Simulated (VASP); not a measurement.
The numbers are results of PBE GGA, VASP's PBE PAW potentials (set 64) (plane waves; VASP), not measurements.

The input files of a VASP run:

### POSCAR
```
BRh3
1
    0.0000000000     3.0335860000     3.0335860000
    3.0335860000     0.0000000000     3.0335860000
    3.0335860000     3.0335860000     0.0000000000
B Rh
1 3
Direct
  0.0000000000   0.0000000000   0.0000000000
  0.5000000000   0.5000000000   0.5000000000
  0.2500000000   0.2500000000   0.2500000000
  0.7500000000   0.7500000000   0.7500000000
```

KPOINTS:
```
Automatic mesh
0
Gamma
6 6 6
0 0 0
```

INCAR:
```
ALGO = Normal
EDIFF = 1E-8
ENCUT = 400
GGA = PE
IBRION = 8
ISIF = 2
ISMEAR = 0
LASPH = T
LCHARG = F
LEPSILON = T
LMAXMIX = 4
LREAL = F
LWAVE = F
NELM = 100
NSW = 1
PREC = Accurate
SIGMA = 0.1
SYSTEM = BRh3
```

POTCAR, in this order: B Rh_pv (PBE.64 set). Program: vasp_std.

Output of the run:

**OSZICAR**
```
...
RMM:  15    -0.521058664595E+02   -0.30830E-06   -0.12945E-06   759   0.547E-05    0.400E-06
 Linear response to external field, progress :
  Direction:   2
       N       E                     dE             d eps       ncg     rms          rms(c)
RMM:   1    -0.410696605750E+02   -0.41070E+02   -0.36730E+02  2985   0.163E+01
RMM:   2    -0.519490046148E+02   -0.10879E+02   -0.14702E+00  2761   0.334E+00    0.263E+00
RMM:   3    -0.520501755311E+02   -0.10117E+00   -0.71456E-01  2539   0.233E+00    0.123E+00
RMM:   4    -0.520913831676E+02   -0.41208E-01   -0.84938E-02  2753   0.142E+00    0.322E-01
RMM:   5    -0.521072978398E+02   -0.15915E-01   -0.46376E-03  2595   0.442E-01    0.662E-02
RMM:   6    -0.521116758275E+02   -0.43780E-02    0.91289E-04  2824   0.128E-01    0.299E-02
RMM:   7    -0.521125029876E+02   -0.82716E-03    0.24031E-04  2672   0.380E-02    0.133E-02
RMM:   8    -0.521124891251E+02    0.13862E-04   -0.11702E-03  2605   0.158E-02    0.483E-03
RMM:   9    -0.521125478823E+02   -0.58757E-04    0.84236E-05  2492   0.770E-03    0.364E-03
RMM:  10    -0.521126339725E+02   -0.86090E-04    0.94538E-05  2470   0.427E-03    0.784E-04
RMM:  11    -0.521126349005E+02   -0.92794E-06   -0.76577E-05  2983   0.154E-03    0.275E-04
RMM:  12    -0.521126336297E+02    0.12708E-05    0.19356E-06  2714   0.437E-04    0.833E-05
RMM:  13    -0.521126339264E+02   -0.29671E-06    0.15330E-06  2371   0.163E-04    0.342E-05
RMM:  14    -0.521126337018E+02    0.22456E-06    0.29758E-07  1053   0.703E-05    0.607E-06
 Linear response to external field, progress :
  Direction:   3
       N       E                     dE             d eps       ncg     rms          rms(c)
RMM:   1    -0.414010072363E+02   -0.41401E+02   -0.37061E+02  2983   0.163E+01
RMM:   2    -0.531031833919E+02   -0.11702E+02   -0.12852E+01  2756   0.332E+00    0.263E+00
RMM:   3    -0.520494972232E+02    0.10537E+01   -0.68230E-01  2538   0.233E+00    0.123E+00
RMM:   4    -0.520910767903E+02   -0.41580E-01   -0.84233E-02  2749   0.141E+00    0.323E-01
RMM:   5    -0.521075704514E+02   -0.16494E-01   -0.78699E-03  2597   0.443E-01    0.663E-02
RMM:   6    -0.521114494741E+02   -0.38790E-02    0.39449E-04  2749   0.132E-01    0.413E-02
RMM:   7    -0.521121019921E+02   -0.65252E-03   -0.44759E-04  2497   0.592E-02    0.253E-02
RMM:   8    -0.521123938693E+02   -0.29188E-03    0.32878E-03  2554   0.273E-02    0.946E-03
RMM:   9    -0.521124096390E+02   -0.15770E-04   -0.21278E-04  2837   0.116E-02    0.288E-03
RMM:  10    -0.521124827623E+02   -0.73123E-04    0.42874E-04  2612   0.404E-03    0.765E-04
RMM:  11    -0.521124764429E+02    0.63194E-05    0.51573E-05  2946   0.147E-03    0.268E-04
RMM:  12    -0.521124759871E+02    0.45578E-06    0.32524E-06  2735   0.435E-04    0.763E-05
RMM:  13    -0.521124754990E+02    0.48814E-06    0.77227E-06  2484   0.173E-04    0.286E-05
RMM:  14    -0.521124751850E+02    0.31400E-06   -0.13291E-06  1089   0.657E-05    0.514E-06
 Linear response DOF=           3
 Linear response progress:
  Degree of freedom:   1/  3
       N       E                     dE             d eps       ncg     rms          rms(c)
RMM:   1    -0.320942589436E-01   -0.32094E-01    0.28064E-02  3519   0.754E-01
RMM:   2    -0.325472052325E-01   -0.45295E-03   -0.21636E-03  2545   0.160E-01    0.583E-02
RMM:   3    -0.325747981570E-01   -0.27593E-04   -0.24678E-04  2544   0.610E-02    0.330E-02
RMM:   4    -0.326264020483E-01   -0.51604E-04   -0.80590E-05  2412   0.436E-02    0.136E-02
RMM:   5    -0.326223989192E-01    0.40031E-05   -0.96390E-06  2414   0.170E-02    0.716E-03
RMM:   6    -0.325962387197E-01    0.26160E-04   -0.23238E-06  2446   0.820E-03    0.260E-03
RMM:   7    -0.325881081324E-01    0.81306E-05   -0.33359E-07  2717   0.389E-03    0.580E-04
RMM:   8    -0.325867505067E-01    0.13576E-05   -0.79368E-08  2668   0.925E-04    0.224E-04
RMM:   9    -0.325859242571E-01    0.82625E-06   -0.18672E-08  2567   0.335E-04    0.753E-05
RMM:  10    -0.325859750432E-01   -0.50786E-07   -0.33006E-10  2674   0.119E-04    0.369E-05
RMM:  11    -0.325862425136E-01   -0.26747E-06   -0.75739E-09  2597   0.629E-05    0.928E-06
RMM:  12    -0.325862362556E-01    0.62580E-08   -0.16062E-09  2838   0.213E-05    0.426E-06
 Linear response progress:
  Degree of freedom:   2/  3
       N       E                     dE             d eps       ncg     rms          rms(c)
RMM:   1    -0.396116079901E+00   -0.39612E+00    0.26928E+01  1884   0.640E+01
RMM:   2    -0.528685424171E+00   -0.13257E+00   -0.16681E-01  2453   0.275E+00    0.211E-01
RMM:   3    -0.529192686869E+00   -0.50726E-03   -0.63868E-03  2560   0.397E-01    0.124E-01
RMM:   4    -0.529318342466E+00   -0.12566E-03   -0.95767E-04  2731   0.132E-01    0.646E-02
RMM:   5    -0.529364773734E+00   -0.46431E-04   -0.20117E-04  2386   0.829E-02    0.748E-02
RMM:   6    -0.529371024583E+00   -0.62508E-05   -0.60584E-05  2369   0.558E-02    0.676E-03
RMM:   7    -0.529349814393E+00    0.21210E-04   -0.12267E-05  2988   0.167E-02    0.280E-03
RMM:   8    -0.529339011439E+00    0.10803E-04   -0.52515E-07  2696   0.420E-03    0.678E-04
RMM:   9    -0.529338205985E+00    0.80545E-06   -0.22604E-07  2973   0.162E-03    0.243E-04
RMM:  10    -0.529338927224E+00   -0.72124E-06    0.94994E-08  3028   0.555E-04    0.731E-05
RMM:  11    -0.529339246939E+00   -0.31972E-06   -0.22306E-07  2954   0.212E-04    0.167E-05
RMM:  12    -0.529339312001E+00   -0.65062E-07   -0.36898E-08  3081   0.105E-04    0.867E-06
RMM:  13    -0.529339357886E+00   -0.45886E-07   -0.11665E-07  2857   0.574E-05    0.283E-06
RMM:  14    -0.529339355201E+00    0.26856E-08   -0.76345E-08  3020   0.352E-05    0.115E-06
 Linear response progress:
  Degree of freedom:   3/  3
       N       E                     dE             d eps       ncg     rms          rms(c)
RMM:   1    -0.392558245279E+00   -0.39256E+00    0.26888E+01  2613   0.735E+01
RMM:   2    -0.529598586061E+00   -0.13704E+00   -0.17210E-01  3763   0.319E+00    0.128E-01
RMM:   3    -0.530537575661E+00   -0.93899E-03   -0.59714E-03  4181   0.417E-01    0.613E-02
RMM:   4    -0.530555667826E+00   -0.18092E-04   -0.86457E-04  4494   0.118E-01    0.301E-02
RMM:   5    -0.530554961760E+00    0.70607E-06   -0.10082E-04  3903   0.567E-02    0.601E-02
RMM:   6    -0.530509510066E+00    0.45452E-04   -0.47226E-05  3747   0.419E-02    0.642E-03
RMM:   7    -0.530464800167E+00    0.44710E-04   -0.15323E-05  4761   0.139E-02    0.290E-03
RMM:   8    -0.530442136766E+00    0.22663E-04   -0.21577E-06  4153   0.440E-03    0.105E-03
RMM:   9    -0.530441241321E+00    0.89545E-06   -0.82709E-07  4259   0.203E-03    0.686E-04
RMM:  10    -0.530440877097E+00    0.36422E-06   -0.10457E-06  4141   0.118E-03    0.296E-04
RMM:  11    -0.530440666014E+00    0.21108E-06    0.84408E-08  4580   0.611E-04    0.712E-05
RMM:  12    -0.530440923093E+00   -0.25708E-06   -0.69807E-07  4653   0.277E-04    0.244E-05
RMM:  13    -0.530441072801E+00   -0.14971E-06   -0.18798E-07  4667   0.154E-04    0.117E-05
RMM:  14    -0.530441173312E+00   -0.10051E-06   -0.15906E-07  4366   0.994E-05    0.760E-06
RMM:  15    -0.530441231948E+00   -0.58635E-07   -0.85671E-08  4224   0.692E-05    0.352E-06
RMM:  16    -0.530441276513E+00   -0.44565E-07   -0.63899E-08  4585   0.479E-05    0.175E-06
RMM:  17    -0.530441294340E+00   -0.17828E-07   -0.40696E-08  4533   0.336E-05    0.136E-06
RMM:  18    -0.530441296957E+00   -0.26166E-08   -0.16937E-08  2918   0.229E-05    0.822E-07
 Linear response finished
```

OUTCAR:
```
------------------------ aborting loop because EDIFF is reached ----------------------------------------

 HEAD OF MICROSCOPIC STATIC DIELECTRIC TENSOR (INDEPENDENT PARTICLE, excluding Hartree and local field effects)
 ------------------------------------------------------
         338.814099     0.000000     0.000000
           0.000000   338.814099     0.000000
           0.000000    -0.000000   338.814099
 ------------------------------------------------------

 MACROSCOPIC STATIC DIELECTRIC TENSOR (including local field effects in DFT)
 ------------------------------------------------------
         338.264040     0.000000     0.000000
           0.000000   338.264040    -0.000000
           0.000000     0.000000   338.264040
 ------------------------------------------------------

 PIEZOELECTRIC TENSOR (including local field effects)  for field in x, y, z        (e  Angst)
          XX          YY          ZZ          XY          YZ          ZX
  --------------------------------------------------------------------------------
  x     0.00000     0.00000     0.00000     0.00000     0.00000     0.00000
  y     0.00000     0.00000     0.00000     0.00000     0.00000     0.00000
  z     0.00000     0.00000     0.00000     0.00000     0.00000     0.00000

 PIEZOELECTRIC TENSOR (including local field effects)  for field in x, y, z        (C/m^2)
          XX          YY          ZZ          XY          YZ          ZX
  --------------------------------------------------------------------------------
  x     0.00000     0.00000     0.00000     0.00000     0.00000     0.00000
  y     0.00000     0.00000     0.00000     0.00000     0.00000     0.00000
  z     0.00000     0.00000     0.00000     0.00000     0.00000     0.00000

 BORN EFFECTIVE CHARGES (including local field effects) (in |e|, cummulative output)
 ---------------------------------------------------------------------------------
 ion    1
    1     1.45352    -0.00000    -0.00000
    2     0.00000     1.45352     0.00000
    3     0.00000    -0.00000     1.45352
 ion    2
    1     8.76286    -0.00000    -0.00000
    2     0.00000     8.76286    -0.00000
    3     0.00000    -0.00000     8.76286
 ion    3
    1    -5.10819     0.00000     0.00000
    2     0.00000    -5.10819     0.00000
    3     0.00000     0.00000    -5.10819
 ion    4
    1    -5.10819     0.00000     0.00000
    2     0.00000    -5.10819     0.00000
    3     0.00000     0.00000    -5.10819

   1 f  =    4.795541 THz    30.131276 2PiTHz  159.962045 cm-1    19.832757 meV
             X         Y         Z           dx          dy          dz
      0.000000  0.000000  0.000000    -0.145466   -0.008372   -0.000830
      3.033586  3.033586  3.033586     0.819555    0.047167    0.004676
      1.516793  1.516793  1.516793    -0.389766   -0.022432   -0.002224
      4.550379  4.550379  4.550379    -0.389766   -0.022432   -0.002224

   2 f  =    4.795541 THz    30.131276 2PiTHz  159.962045 cm-1    19.832757 meV
             X         Y         Z           dx          dy          dz
      0.000000  0.000000  0.000000    -0.001416    0.010187    0.145346
      3.033586  3.033586  3.033586     0.007975   -0.057393   -0.818877
      1.516793  1.516793  1.516793    -0.003793    0.027295    0.389444
      4.550379  4.550379  4.550379    -0.003793    0.027295    0.389444

   3 f  =    4.795541 THz    30.131276 2PiTHz  159.962045 cm-1    19.832757 meV
             X         Y         Z           dx          dy          dz
      0.000000  0.000000  0.000000     0.008293   -0.145112    0.010251
      3.033586  3.033586  3.033586    -0.046722    0.817556   -0.057756
      1.516793  1.516793  1.516793     0.022220   -0.388816    0.027468
      4.550379  4.550379  4.550379     0.022220   -0.388816    0.027468

   4 f  =    0.027258 THz     0.171267 2PiTHz    0.909231 cm-1     0.112730 meV
             X         Y         Z           dx          dy          dz
      0.000000  0.000000  0.000000     0.173407    0.043655    0.010641
      3.033586  3.033586  3.033586     0.552510    0.139092    0.033904
      1.516793  1.516793  1.516793     0.548518    0.138087    0.033659
      4.550379  4.550379  4.550379     0.548518    0.138087    0.033659

   5 f  =    0.027258 THz     0.171267 2PiTHz    0.909231 cm-1     0.112730 meV
             X         Y         Z           dx          dy          dz
      0.000000  0.000000  0.000000     0.043721   -0.173717    0.000184
      3.033586  3.033586  3.033586     0.139304   -0.553496    0.000585
      1.516793  1.516793  1.516793     0.138298   -0.549497    0.000581
      4.550379  4.550379  4.550379     0.138298   -0.549497    0.000581

   6 f  =    0.027258 THz     0.171267 2PiTHz    0.909231 cm-1     0.112730 meV
             X         Y         Z           dx          dy          dz
      0.000000  0.000000  0.000000    -0.010364   -0.002419    0.178818
      3.033586  3.033586  3.033586    -0.033021   -0.007709    0.569749
      1.516793  1.516793  1.516793    -0.032783   -0.007653    0.565633
      4.550379  4.550379  4.550379    -0.032783   -0.007653    0.565633

   7 f/i=    2.737618 THz    17.200961 2PiTHz   91.317109 cm-1    11.321873 meV
             X         Y         Z           dx          dy          dz
      0.000000  0.000000  0.000000     0.000000    0.000000   -0.000000
      3.033586  3.033586  3.033586     0.000000   -0.000000    0.000000
      1.516793  1.516793  1.516793     0.131981   -0.200494    0.665119
      4.550379  4.550379  4.550379    -0.131981    0.200494   -0.665119

   8 f/i=    2.737618 THz    17.200961 2PiTHz   91.317109 cm-1    11.321873 meV
             X         Y         Z           dx          dy          dz
      0.000000  0.000000  0.000000     0.000000   -0.000000   -0.000000
      3.033586  3.033586  3.033586    -0.000000    0.000000    0.000000
      1.516793  1.516793  1.516793    -0.593800   -0.383924    0.002099
      4.550379  4.550379  4.550379     0.593800    0.383924   -0.002099

   9 f/i=    2.737618 THz    17.200961 2PiTHz   91.317109 cm-1    11.321873 meV
             X         Y         Z           dx          dy          dz
      0.000000  0.000000  0.000000    -0.000000   -0.000000   -0.000000
      3.033586  3.033586  3.033586    -0.000000    0.000000    0.000000
      1.516793  1.516793  1.516793    -0.360532    0.558932    0.240026
...
```
(Selected blocks of OUTCAR.)

BRh3 is a metal in this run (no gap), so the printed static dielectric tensor and Born effective charges are not physical: the true static response of a metal diverges, and the finite values are artefacts of the k-mesh and of leaving out the intraband part. The modes marked f/i are imaginary: the structure is dynamically unstable at this cell size.

The structure was generated: BRh3 was put into an ordered model structure, which need not be its known phase. The cell was not relaxed at this level. The run is one of a series of settings (EDIFF = 1E-8, IBRION = 8, LEPSILON = .TRUE., NSW = 1 against the base run), some of them coarse on purpose.
